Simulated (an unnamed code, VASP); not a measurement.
**Cross-check of SnTeS between VASP and the unnamed code**

One calculation is typed for both programs; each brings its own data sets. How far apart do they land? The cell is taken from a series of runs on this material, whose earlier steps may have relaxed, scaled, displaced or heated it; both programs get it as it stands.

Method: plane waves, with VASP 6.6.1 beside it; PBE, in the unnamed code.

### Step 1. Starting point

The cell holds 3 atoms: 1 Sn, 1 S and 1 Te. Its edges and angles: a = 3.895 Å, b = 4.042 Å, c = 30.000 Å, α = 90.0°, β = 90.0°, γ = 118.8°. Vacuum lies along c.

### Step 2. VASP: zone-centre phonons, PBE, pair 1

Second derivatives magnify differences that forces hide, and they need a tight electronic threshold.

Lines of VASP's logs that name or quote its potential files are left out.

The input, INCAR:

```
SYSTEM = SnTeS
PREC = Accurate
ENCUT = 500
EDIFF = 1E-08
NELM = 120
ISMEAR = 1
SIGMA = 0.2
LREAL = .FALSE.
ALGO = Normal
GGA = PE
NBANDS = 19
LORBIT = 11
LWAVE = .FALSE.
LCHARG = .FALSE.
ISIF = 2
IBRION = 8
LASPH = .TRUE.
GGA_COMPAT = .FALSE.
NELMDL = -8
KPAR = 2
```

The input, POSCAR:

```
SnTeS
1.0
    3.8950912418      0.0000000000      0.0000000000
   -1.9475456209      3.5419103639      0.0000000000
    0.0000000000      0.0000000000     30.0000000000
Sn S Te
1 1 1
Direct
    0.9946614271      0.9893228543      0.3370968369
    0.3349880772      0.6699761545      0.3837223208
    0.6703504956      0.3407009913      0.2758475090
```

The input, KPOINTS:

```
Automatic mesh
0
Gamma
12 12 1
0 0 0
```

The projector-augmented-wave data sets are Sn_d, S and Te (PBE family, release 64).

Launch:

```
$ mpirun -np 2 vasp_std
```

Numbers of over 12 decimals in the logs are rounded to 6 here.

The log of the run:

```text
[banner, memory and clock lines left out]
running    2 mpi-ranks, on    1 nodes
 distrk:  each k-point on    1 cores,    2 groups
 distr:  one band on    1 cores,    1 groups

 POSCAR found type information on POSCAR SnS Te
 POSCAR found :  3 types and       3 ions
 LDA part: xc-table for (Slater+PW92), standard interpolation
 POSCAR, INCAR and KPOINTS ok, starting setup
 FFT: planning ... GRIDC
 FFT: planning ... GRID_SOFT
 FFT: planning ... GRID
 WAVECAR not read
 entering main loop
       N       E                     dE             d eps       ncg     rms          rms(c)
DAV:   1     0.168645577503E+03    0.16865E+03   -0.10007E+04  1970   0.971E+02
DAV:   2     0.831218789525E+01   -0.16033E+03   -0.15645E+03  2175   0.211E+02
DAV:   3    -0.112209772356E+02   -0.19533E+02   -0.19408E+02  2117   0.835E+01
DAV:   4    -0.118504358671E+02   -0.62946E+00   -0.62797E+00  2308   0.180E+01
DAV:   5    -0.118669850099E+02   -0.16549E-01   -0.16548E-01  2450   0.273E+00
DAV:   6    -0.118671396081E+02   -0.15460E-03   -0.15460E-03  2366   0.250E-01
DAV:   7    -0.118671468336E+02   -0.72255E-05   -0.72251E-05  2514   0.465E-02
DAV:   8    -0.118671469342E+02   -0.10056E-06   -0.10050E-06  2342   0.572E-03    0.685E+00
DAV:   9    -0.115112856916E+02    0.35586E+00   -0.15278E+00  2151   0.841E+00    0.455E+00
DAV:  10    -0.115114617534E+02   -0.17606E-03   -0.57904E-01  1787   0.396E+00    0.177E+00
DAV:  11    -0.115013431906E+02    0.10119E-01   -0.14157E-01  1997   0.183E+00    0.431E-01
DAV:  12    -0.115001806683E+02    0.11625E-02   -0.80742E-03  2098   0.700E-01    0.339E-01
DAV:  13    -0.115002001136E+02   -0.19445E-04   -0.30508E-03  2143   0.250E-01    0.189E-01
DAV:  14    -0.115001531428E+02    0.46971E-04   -0.14844E-03  2209   0.204E-01    0.908E-02
[...]
DAV:  25    -0.115003093225E+02   -0.89217E-06   -0.10046E-08  1892   0.390E-04    0.906E-04
DAV:  26    -0.115003097985E+02   -0.47600E-06   -0.18296E-09  1804   0.195E-04    0.364E-04
DAV:  27    -0.115003102985E+02   -0.49997E-06   -0.59532E-09  1775   0.225E-04    0.157E-04
DAV:  28    -0.115003104739E+02   -0.17537E-06   -0.73820E-10  1736   0.115E-04    0.127E-04
DAV:  29    -0.115003105735E+02   -0.99641E-07   -0.30121E-10  1576   0.894E-05    0.580E-05
DAV:  30    -0.115003106159E+02   -0.42395E-07    0.12356E-10  1716   0.594E-05    0.329E-05
DAV:  31    -0.115003106380E+02   -0.22073E-07    0.30621E-10  1608   0.347E-05    0.227E-05
DAV:  32    -0.115003106447E+02   -0.66739E-08    0.39643E-10  1537   0.202E-05
   1 F= -.11500311E+02 E0= -.11500257E+02  d E =-.161951E-03
 Linear response reoptimize wavefunctions to high precision
DAV:   1    -0.115003106484E+02   -0.37248E-08    0.41881E-10  1686   0.128E-05
DAV:   2    -0.115003106484E+02    0.38199E-10    0.42208E-10  1212   0.443E-06
 Linear response DOF=           9
 Linear response progress:
  Degree of freedom:   1/  9
       N       E                     dE             d eps       ncg     rms          rms(c)
RMM:   1    -0.209333669253E+00   -0.20933E+00    0.63868E-01  3310   0.129E+01
RMM:   2    -0.214799638925E+00   -0.54660E-02   -0.15072E-02  5116   0.908E-01    0.923E-02
RMM:   3    -0.214699399315E+00    0.10024E-03   -0.12913E-03  5633   0.253E-01    0.501E-02
RMM:   4    -0.214444272766E+00    0.25513E-03   -0.14811E-04  5644   0.841E-02    0.215E-02
RMM:   5    -0.214330410655E+00    0.11386E-03   -0.19827E-05  5635   0.345E-02    0.597E-03
RMM:   6    -0.214336170245E+00   -0.57596E-05   -0.58004E-06  6275   0.131E-02    0.260E-03
RMM:   7    -0.214343463123E+00   -0.72929E-05   -0.14192E-07  6227   0.510E-03    0.666E-04
RMM:   8    -0.214346410157E+00   -0.29470E-05    0.74723E-08  6305   0.218E-03    0.109E-04
RMM:   9    -0.214347048974E+00   -0.63882E-06    0.35110E-07  6356   0.945E-04    0.542E-05
RMM:  10    -0.214347408261E+00   -0.35929E-06    0.22237E-07  6266   0.451E-04    0.385E-05
RMM:  11    -0.214347232451E+00    0.17581E-06    0.16404E-07  6569   0.224E-04    0.158E-05
[...]
RMM:  15    -0.237229543204E+00   -0.31606E-07    0.11048E-09  3515   0.836E-05    0.124E-05
RMM:  16    -0.237229630430E+00   -0.87226E-07   -0.72604E-09  3666   0.382E-05    0.697E-06
RMM:  17    -0.237229723005E+00   -0.92575E-07   -0.22576E-10  3391   0.316E-05    0.460E-06
RMM:  18    -0.237229714979E+00    0.80258E-08   -0.93947E-10  3555   0.146E-05    0.489E-06
 first order change of Fermi-energy   0.12105E+01
 force on displaced ion       1 direction 3 :  -0.000   0.351 -10.094
 Linear response progress:
  Degree of freedom:   4/  9
       N       E                     dE             d eps       ncg     rms          rms(c)
RMM:   1    -0.103039031834E+00   -0.10304E+00    0.41521E-02  6576   0.180E+00
RMM:   2    -0.102088871856E+00    0.95016E-03   -0.34865E-03  5120   0.347E-01    0.124E-01
RMM:   3    -0.102427222445E+00   -0.33835E-03   -0.32455E-04  5382   0.107E-01    0.572E-02
RMM:   4    -0.102767357315E+00   -0.34013E-03   -0.91271E-05  5528   0.509E-02    0.132E-02
RMM:   5    -0.102810101201E+00   -0.42744E-04   -0.56065E-06  5814   0.149E-02    0.574E-03
RMM:   6    -0.102798064150E+00    0.12037E-04   -0.56460E-07  5858   0.469E-03    0.262E-03
RMM:   7    -0.102811921800E+00   -0.13858E-04   -0.61926E-07  5604   0.207E-03    0.286E-04
[...]
first order change of Fermi-energy   0.78206E-01
 force on displaced ion       2 direction 2 :   0.000  -1.668   0.593
 Linear response progress:
  Degree of freedom:   6/  9
       N       E                     dE             d eps       ncg     rms          rms(c)
RMM:   1    -0.135483161591E+00   -0.13548E+00    0.31905E-02  3833   0.181E+00
RMM:   2    -0.133319080671E+00    0.21641E-02   -0.35850E-03  3112   0.312E-01    0.123E-01
RMM:   3    -0.133129013711E+00    0.19007E-03   -0.29528E-04  3185   0.103E-01    0.631E-02
RMM:   4    -0.133144058261E+00   -0.15045E-04   -0.11421E-04  3045   0.546E-02    0.412E-02
RMM:   5    -0.133146138360E+00   -0.20801E-05   -0.28422E-05  3213   0.303E-02    0.134E-02
RMM:   6    -0.133133143738E+00    0.12995E-04   -0.23798E-06  3330   0.999E-03    0.350E-03
RMM:   7    -0.133128286528E+00    0.48572E-05   -0.32158E-07  3293   0.328E-03    0.120E-03
RMM:   8    -0.133130633367E+00   -0.23468E-05   -0.75878E-08  3113   0.160E-03    0.341E-04
RMM:   9    -0.133130424700E+00    0.20867E-06   -0.14689E-08  3514   0.551E-04    0.142E-04
RMM:  10    -0.133129591659E+00    0.83304E-06   -0.66924E-08  3212   0.387E-04    0.875E-05
RMM:  11    -0.133129803450E+00   -0.21179E-06    0.36471E-08  3460   0.148E-04    0.481E-05
RMM:  12    -0.133130241403E+00   -0.43795E-06   -0.31148E-07  3154   0.261E-04    0.463E-05
RMM:  13    -0.133130351332E+00   -0.10993E-06    0.20453E-07  3431   0.971E-05    0.163E-05
RMM:  14    -0.133130516297E+00   -0.16497E-06   -0.10268E-07  3367   0.112E-04    0.157E-05
RMM:  15    -0.133130573607E+00   -0.57309E-07    0.51869E-08  3571   0.309E-05    0.611E-06
RMM:  16    -0.133130651875E+00   -0.78269E-07    0.62860E-08  3305   0.340E-05    0.726E-06
RMM:  17    -0.133130641869E+00    0.10006E-07   -0.42914E-08  3411   0.111E-05    0.272E-06
RMM:  18    -0.133130647368E+00   -0.54992E-08   -0.57628E-08  3359   0.119E-05    0.108E-06
 first order change of Fermi-energy  -0.51483E+00
 force on displaced ion       2 direction 3 :   0.000   0.594  -6.977
 Linear response progress:
  Degree of freedom:   7/  9
       N       E                     dE             d eps       ncg     rms          rms(c)
RMM:   1    -0.428747333897E-01   -0.42875E-01    0.24270E-02  6342   0.862E-01
RMM:   2    -0.427301978639E-01    0.14454E-03   -0.17459E-03  5029   0.221E-01    0.603E-02
RMM:   3    -0.428479490826E-01   -0.11775E-03   -0.12104E-04  5557   0.659E-02    0.371E-02
RMM:   4    -0.429961613076E-01   -0.14821E-03   -0.26163E-05  5551   0.307E-02    0.763E-03
RMM:   5    -0.430203411189E-01   -0.24180E-04   -0.17640E-06  6074   0.879E-03    0.287E-03
RMM:   6    -0.430190629191E-01    0.12782E-05   -0.95311E-08  5566   0.326E-03    0.461E-04
RMM:   7    -0.430208583194E-01   -0.17954E-05   -0.22365E-07  5913   0.904E-04    0.219E-04
RMM:   8    -0.430214684117E-01   -0.61009E-06   -0.64791E-08  5719   0.354E-04    0.364E-05
RMM:   9    -0.430214333891E-01    0.35023E-07    0.69071E-08  6233   0.108E-04    0.183E-05
RMM:  10    -0.430214006125E-01    0.32777E-07    0.12395E-08  5890   0.373E-05    0.593E-06
RMM:  11    -0.430214165343E-01   -0.15922E-07   -0.21381E-08  6465   0.138E-05    0.323E-06
RMM:  12    -0.430214386903E-01   -0.22156E-07   -0.79322E-09  5572   0.603E-06    0.126E-06
RMM:  13    -0.430214414791E-01   -0.27888E-08   -0.42058E-09  5042   0.305E-06    0.396E-07
 first order change of Fermi-energy  -0.11915E-05
 force on displaced ion       3 direction 1 :  -1.501   0.001  -0.002
 Linear response progress:
  Degree of freedom:   8/  9
       N       E                     dE             d eps       ncg     rms          rms(c)
RMM:   1    -0.438725991615E-01   -0.43873E-01    0.29835E-02  3675   0.894E-01
RMM:   2    -0.438247790481E-01    0.47820E-04   -0.18854E-03  2928   0.224E-01    0.630E-02
RMM:   3    -0.439290416534E-01   -0.10426E-03   -0.12882E-04  3267   0.675E-02    0.417E-02
RMM:   4    -0.440556397171E-01   -0.12660E-03   -0.25087E-05  3266   0.304E-02    0.112E-02
RMM:   5    -0.440962920703E-01   -0.40652E-04   -0.30579E-06  3317   0.105E-02    0.372E-03
RMM:   6    -0.440945949369E-01    0.16971E-05   -0.45185E-07  3067   0.373E-03    0.203E-03
RMM:   7    -0.440963461005E-01   -0.17512E-05   -0.68921E-08  3260   0.220E-03    0.336E-04
RMM:   8    -0.440969887658E-01   -0.64267E-06   -0.38221E-08  3410   0.570E-04    0.190E-04
RMM:   9    -0.440976158507E-01   -0.62708E-06   -0.38823E-09  3322   0.270E-04    0.357E-05
RMM:  10    -0.440976178307E-01   -0.19800E-08    0.80869E-08  3615   0.818E-05    0.228E-05
 first order change of Fermi-energy   0.17279E+00
 force on displaced ion       3 direction 2 :   0.000  -2.452  -0.365
 Linear response progress:
  Degree of freedom:   9/  9
       N       E                     dE             d eps       ncg     rms          rms(c)
RMM:   1    -0.756788184423E-01   -0.75679E-01    0.40398E-02  3725   0.992E-01
RMM:   2    -0.752404887844E-01    0.43833E-03   -0.18862E-03  3035   0.219E-01    0.903E-02
RMM:   3    -0.751101167134E-01    0.13037E-03   -0.19329E-04  3099   0.756E-02    0.617E-02
RMM:   4    -0.751787758694E-01   -0.68659E-04   -0.47710E-05  2966   0.353E-02    0.341E-02
RMM:   5    -0.751700925872E-01    0.86833E-05   -0.14709E-05  3236   0.223E-02    0.110E-02
RMM:   6    -0.751674660743E-01    0.26265E-05   -0.12321E-06  3065   0.718E-03    0.734E-03
RMM:   7    -0.751647634595E-01    0.27026E-05   -0.46688E-07  3197   0.407E-03    0.161E-03
RMM:   8    -0.751662548475E-01   -0.14914E-05   -0.13365E-08  3395   0.118E-03    0.488E-04
RMM:   9    -0.751682518754E-01   -0.19970E-05   -0.15869E-08  3281   0.685E-04    0.291E-04
RMM:  10    -0.751692866149E-01   -0.10347E-05   -0.65333E-08  3384   0.323E-04    0.168E-04
RMM:  11    -0.751704912558E-01   -0.12046E-05   -0.28084E-07  3136   0.465E-04    0.842E-05
RMM:  12    -0.751706053323E-01   -0.11408E-06   -0.45473E-07  3651   0.165E-04    0.438E-05
RMM:  13    -0.751709543845E-01   -0.34905E-06   -0.13324E-07  3258   0.162E-04    0.212E-05
RMM:  14    -0.751709900096E-01   -0.35625E-07    0.92730E-08  3180   0.853E-05    0.264E-05
RMM:  15    -0.751710293430E-01   -0.39333E-07   -0.90267E-08  3417   0.805E-05    0.976E-06
RMM:  16    -0.751710435608E-01   -0.14218E-07    0.22812E-08  3402   0.388E-05    0.565E-06
RMM:  17    -0.751710528512E-01   -0.92904E-08   -0.18267E-08  3261   0.368E-05    0.475E-06
 first order change of Fermi-energy  -0.69542E+00
 force on displaced ion       3 direction 3 :  -0.000  -0.366  -4.958
 Linear response finished
```

From OUTCAR (step 2):

```text
ion  position               nearest neighbor table
   1  0.995  0.989  0.337-   2 2.65   2 2.65   2 2.79   3 2.94   3 2.95   3 2.95
   2  0.335  0.670  0.384-   1 2.65   1 2.65   1 2.79
   3  0.670  0.341  0.276-   1 2.94   1 2.95   1 2.95

  LATTYP: Found a base centered orthorhombic cell.
 ALAT       =     3.8950912418
 B/A-ratio  =     1.8186533480
 C/A-ratio  =     7.7020018628

 Subroutine GETGRP returns: Found  2 space group operations
 (whereof  2 operations were pure point group operations)

The static configuration has the point symmetry C_1h.

 Found     43 irreducible k-points:

   k-points           NKPTS =     43   k-points in BZ     NKDIM =     43   number of bands    NBANDS=     19

   dimension x,y,z NGX =    28 NGY =   30 NGZ =  224
   dimension x,y,z NGXF=    56 NGYF=   60 NGZF=  448

   ENCUT  =  500.0 eV  36.75 Ry    6.06 a.u.   7.10  7.37 54.70*2*pi/ulx,y,z

   NELECT =      26.0000    total number of electrons

 k-points in reciprocal lattice and weights: Automatic mesh
   0.00000000  0.00000000  0.00000000       0.007
   0.08333333  0.00000000  0.00000000       0.028
   0.16666667  0.00000000  0.00000000       0.028
   0.25000000  0.00000000  0.00000000       0.028
   0.33333333  0.00000000  0.00000000       0.028
   0.41666667  0.00000000  0.00000000       0.028
   0.50000000  0.00000000  0.00000000       0.014
   0.00000000  0.08333333  0.00000000       0.014
   0.08333333  0.08333333  0.00000000       0.028
[...]
0.16666667  0.41666667  0.00000000       0.014
   0.00000000  0.50000000  0.00000000       0.007

 average (electrostatic) potential at core
       1-110.5391       2 -94.5774       3 -97.1457

  Total       -0.8838614     -1.3724482      0.0004784      0.0000000      0.0048873      0.0000000
  in kB       -3.4215138     -5.3128811      0.0018520      0.0000000      0.0189194      0.0000000
  external PRESSURE =      -2.9108476 kB  Pullay stress =       0.0000000 kB

  energy-cutoff  :      500.00
  volume of cell :      413.88
      direct lattice vectors                 reciprocal lattice vectors
     3.895091242  0.000000000  0.000000000     0.256733395  0.141166757  0.000000000
    -1.947545621  3.541910364  0.000000000     0.000000000  0.282333514  0.000000000
     0.000000000  0.000000000 30.000000000     0.000000000  0.000000000  0.033333333

 POSITION                                       TOTAL-FORCE (eV/Angst)
 -----------------------------------------------------------------------------------
      1.94755      3.50409     10.11291         0.000000     -0.004915     -0.002932
     -0.00000      2.37300     11.51167         0.000000      0.004262      0.008012
      1.94755      1.20673      8.27543        -0.000000      0.000653     -0.005080
 -----------------------------------------------------------------------------------
    total drift:                               -0.000090     -0.000036     -0.000215

 Eigenvectors and eigenvalues of the dynamical matrix
 ----------------------------------------------------

   1 f  =    8.157518 THz    51.255195 2PiTHz  272.105498 cm-1    33.736767 meV
             X         Y         Z           dx          dy          dz
      1.947546  3.504093 10.112905    -0.000000    0.042790   -0.467766
     -0.000000  2.372995 11.511670    -0.000000   -0.104187    0.876516
      1.947546  1.206732  8.275425     0.000000    0.010940    0.010391

   2 f  =    4.728859 THz    29.712297 2PiTHz  157.737753 cm-1    19.556980 meV
             X         Y         Z           dx          dy          dz
      1.947546  3.504093 10.112905    -0.485270   -0.000000    0.000000
     -0.000000  2.372995 11.511670     0.873889   -0.000000   -0.000000
      1.947546  1.206732  8.275425     0.028812   -0.000000   -0.000000

   3 f  =    4.224362 THz    26.542450 2PiTHz  140.909553 cm-1    17.470550 meV
             X         Y         Z           dx          dy          dz
      1.947546  3.504093 10.112905    -0.000000    0.018703    0.573451
     -0.000000  2.372995 11.511670    -0.000000    0.173853    0.335623
      1.947546  1.206732  8.275425    -0.000000   -0.105626   -0.718874

   4 f  =    3.740983 THz    23.505291 2PiTHz  124.785768 cm-1    15.471456 meV
             X         Y         Z           dx          dy          dz
      1.947546  3.504093 10.112905     0.000000   -0.426354   -0.144596
     -0.000000  2.372995 11.511670     0.000000    0.883652    0.047741
      1.947546  1.206732  8.275425    -0.000000   -0.033171    0.114428

   5 f  =    2.908320 THz    18.273513 2PiTHz   97.011110 cm-1    12.027839 meV
             X         Y         Z           dx          dy          dz
      1.947546  3.504093 10.112905    -0.000000    0.624882   -0.083794
     -0.000000  2.372995 11.511670    -0.000000    0.249690   -0.037641
      1.947546  1.206732  8.275425     0.000000   -0.727270    0.099085

   6 f  =    2.302799 THz    14.468911 2PiTHz   76.813096 cm-1     9.523606 meV
             X         Y         Z           dx          dy          dz
      1.947546  3.504093 10.112905    -0.583139   -0.000000    0.000000
     -0.000000  2.372995 11.511670    -0.348018   -0.000000   -0.000000
      1.947546  1.206732  8.275425     0.734052    0.000000   -0.000000

   7 f/i=    0.004021 THz     0.025264 2PiTHz    0.134123 cm-1     0.016629 meV
             X         Y         Z           dx          dy          dz
      1.947546  3.504093 10.112905     0.000000    0.652342   -0.003761
     -0.000000  2.372995 11.511670     0.000000    0.340189   -0.001820
      1.947546  1.206732  8.275425     0.000000    0.677264   -0.004119

   8 f/i=    0.005829 THz     0.036628 2PiTHz    0.194449 cm-1     0.024109 meV
             X         Y         Z           dx          dy          dz
      1.947546  3.504093 10.112905     0.651507   -0.000000    0.000000
     -0.000000  2.372995 11.511670     0.339412   -0.000000    0.000000
      1.947546  1.206732  8.275425     0.678482   -0.000000    0.000000

   9 f/i=    0.010901 THz     0.068492 2PiTHz    0.363613 cm-1     0.045082 meV
             X         Y         Z           dx          dy          dz
      1.947546  3.504093 10.112905    -0.000000    0.003770    0.651464
     -0.000000  2.372995 11.511670    -0.000000    0.002369    0.339671
      1.947546  1.206732  8.275425    -0.000000    0.003835    0.678369

 ELASTIC MODULI CONTR FROM IONIC RELAXATION (kBar)
 Direction    XX          YY          ZZ          XY          YZ          ZX
 --------------------------------------------------------------------------------
 XX         -64.4759    -25.7859    -78.2863      0.0000      9.8797     -0.0000
 YY         -25.7859    -49.7029    -61.4896      0.0000      1.1429     -0.0000
 ZZ         -78.2863    -61.4896   -134.7563      0.0000     -1.1262     -0.0000
 XY           0.0000      0.0000      0.0000     -0.8560     -0.0000     -3.8139
 YZ           9.8797      1.1429     -1.1262     -0.0000    -29.4242      0.0000
 ZX          -0.0000     -0.0000     -0.0000     -3.8139      0.0000    -56.3485
 --------------------------------------------------------------------------------
```

(Continued in part 2 of 2.)

[Lines on the potential files, build, host, timing and source positions are cut from VASP's logs without a mark.]

[Logs are printed without paths, hosts, clocks, repeated set-up lines and the standing remarks that a program may print on its own settings, such as how far it seeks lower states.]

[Hosts, paths, dates, database ids (printed as entryN), source tags and the programs' standing remarks are cut or masked in the printed files.]

[VASP runs that did not converge can be left out without a line of their own.]
